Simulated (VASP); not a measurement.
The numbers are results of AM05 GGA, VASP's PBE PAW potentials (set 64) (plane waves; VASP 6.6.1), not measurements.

Input for VASP

File KPOINTS:
```
k-points along high-symmetry lines
15
Line-mode
Reciprocal
  0.000000   0.000000   0.000000 ! GAMMA
 -0.500000  -0.500000   0.000000 ! X

 -0.500000  -0.500000   0.000000 ! X
 -0.375000  -0.375000   0.250000 ! U

 -0.375000  -0.000000   0.375000 ! K
  0.000000   0.000000   0.000000 ! GAMMA

  0.000000   0.000000   0.000000 ! GAMMA
  0.000000   0.000000   0.500000 ! L

  0.000000   0.000000   0.500000 ! L
 -0.500000  -0.250000   0.250000 ! W

 -0.500000  -0.250000   0.250000 ! W
 -0.500000  -0.500000   0.000000 ! X
```

**INCAR**
```
ALGO = Normal
EDIFF = 1E-7
ENCUT = 520
GGA = AM
ICHARG = 11
ISMEAR = 0
LASPH = T
LCHARG = F
LMAXMIX = 6
LORBIT = 11
LREAL = F
LWAVE = F
NELM = 100
PREC = Accurate
SIGMA = 0.05
SYSTEM = HgSe
```

POSCAR:
```
HgSe
1
    0.0000000000     3.0835591538     3.0835591538
    3.0835591538     0.0000000000     3.0835591538
    3.0835591538     3.0835591538     0.0000000000
Hg Se
1 1
Direct
  0.0000000000   0.0000000000   0.0000000000
  0.2500000000   0.2500000000   0.2500000000
```

POTCAR, in this order: Hg Se (PBE.64 set). Program: vasp_std. Read from the step before: CHGCAR.

Output

### OUTCAR
```
 ion  position               nearest neighbor table
   1  0.000  0.000  0.000-   2 2.67   2 2.67   2 2.67   2 2.67
   2  0.250  0.250  0.250-   1 2.67   1 2.67   1 2.67   1 2.67
  LATTYP: Found a face centered cubic cell.
 ALAT       =     6.1671183076
 Subroutine PRICEL returns:
 Original cell was already a primitive cell.
 Subroutine GETGRP returns: Found 24 space group operations
The static configuration has the point symmetry T_d .
The dynamic configuration has the point symmetry T_d .
 Subroutine INISYM returns: Found 24 space group operations
   k-points           NKPTS =     90   k-points in BZ     NKDIM =     90   number of bands    NBANDS=     13
   number of dos      NEDOS =    301   number of ions     NIONS =      2
   total plane-waves  NPLWV =  32768
   dimension x,y,z NGX =    32 NGY =   32 NGZ =   32
   dimension x,y,z NGXF=    64 NGYF=   64 NGZF=   64
   ions per type =               1   1
   PREC   = accura    normal or accurate (medium, high low for compatibility)
   ISTART =      0    job   : 0-new  1-cont  2-samecut
   ICHARG =     11    charge: 1-file 2-atom 10-const
   ISPIN  =      1    spin polarized calculation?
   LNONCOLLINEAR =      F non collinear calculations
   LSORBIT =      F    spin-orbit coupling
   INIWAV =      1    electr: 0-lowe 1-rand  2-diag
   ENCUT  =  520.0 eV  38.22 Ry    6.18 a.u.   8.11  8.11  8.11*2*pi/ulx,y,z
   NELM   =    100;   NELMIN=  2; NELMDL= -5     # of ELM steps
   EDIFF  = 0.1E-06   stopping-criterion for ELM
   LREAL  =      F    real-space projection
   NLSPLINE    = F    spline interpolate recip. space projectors
   LMAXMIX     =    6 max onsite mixed and CHGCAR
   VOSKOWN=      0    Vosko Wilk Nusair interpolation
   EDIFFG = 0.1E-05   stopping-criterion for IOM
   NSW    =      0    number of steps for IOM
   NBLOCK =      1;   KBLOCK =      1    inner block; outer block
   IBRION =     -1    ionic relax: 0-MD 1-quasi-New 2-CG
   NFREE  =      0    steps in history (QN), initial steepest desc. (CG)
   ISIF   =      2    stress and relaxation
   ISYM   =      2    0-nonsym 1-usesym 2-fastsym
   TEIN   =    0.0    initial temperature
   TEBEG  =    0.0;   TEEND  =   0.0 temperature during run
...
```

OSZICAR:
```
       N       E                     dE             d eps       ncg     rms          rms(c)
DAV:   1     0.113455811635E+03    0.11346E+03   -0.86869E+03  2356   0.122E+03
DAV:   2     0.106222869128E+01   -0.11239E+03   -0.10687E+03  2685   0.282E+02
DAV:   3    -0.347910513943E+01   -0.45413E+01   -0.44951E+01  2710   0.574E+01
DAV:   4    -0.350415955798E+01   -0.25054E-01   -0.25039E-01  2640   0.435E+00
DAV:   5    -0.350431980362E+01   -0.16025E-03   -0.16023E-03  2715   0.316E-01
DAV:   6    -0.350432159246E+01   -0.17888E-05   -0.17888E-05  2665   0.296E-02
DAV:   7    -0.350432162070E+01   -0.28240E-07   -0.28280E-07  2719   0.310E-03
   1 F= -.35043216E+01 E0= -.35026618E+01  d E =-.331966E-02
```

### OUTCAR
```
 val. band max:        1.2846002445   @ k =   0.0000   0.0000   0.0000

 cond. band min:       1.3692646846   @ k =   0.0000   0.0000   0.0357



 k-point     1 :       0.0000    0.0000    0.0000
  band No.  band energies     occupation
      1     -11.8923      2.00000
      2      -5.6556      2.00000
      3      -5.6556      2.00000
      4      -5.6556      2.00000
      5      -4.9793      2.00000
      6      -4.9793      2.00000
      7       0.2736      2.00000
      8       1.2846      1.48271
      9       1.2846      1.48271
     10       1.2846      1.48271
     11       6.7976      0.00000
     12       6.7976      0.00000
     13       6.7976      0.00000

 k-point     2 :      -0.0357   -0.0357    0.0000
  band No.  band energies     occupation
      1     -11.8854      2.00000
      2      -5.6554      2.00000
      3      -5.6510      2.00000
      4      -5.6510      2.00000
      5      -4.9812      2.00000
      6      -4.9780      2.00000
      7       0.1393      2.00000
      8       1.2502      1.89505
      9       1.2502      1.89505
     10       1.4259      0.00081
     11       6.7010      0.00000
     12       6.8408      0.00000
     13       6.8408      0.00000

 k-point     3 :      -0.0714   -0.0714    0.0000
  band No.  band energies     occupation
      1     -11.8651      2.00000
      2      -5.6547      2.00000
      3      -5.6373      2.00000
      4      -5.6373      2.00000
      5      -4.9867      2.00000
      6      -4.9743      2.00000
      7      -0.1489      2.00000
      8       1.1509      1.99999
      9       1.1509      1.99999
     10       1.7334      0.00000
     11       6.4568      0.00000
     12       6.9669      0.00000
     13       6.9669      0.00000

 k-point     4 :      -0.1071   -0.1071    0.0000
  band No.  band energies     occupation
      1     -11.8321      2.00000
      2      -5.6524      2.00000
      3      -5.6149      2.00000
      4      -5.6149      2.00000
...
```

The density is held fixed in this step, so its total energy and stress have no physical meaning. Unless said otherwise, spin-orbit coupling is left out, though it shifts the bands of the heavy elements here.

The compound is HgSe in the zinc blende structure. It was relaxed first.
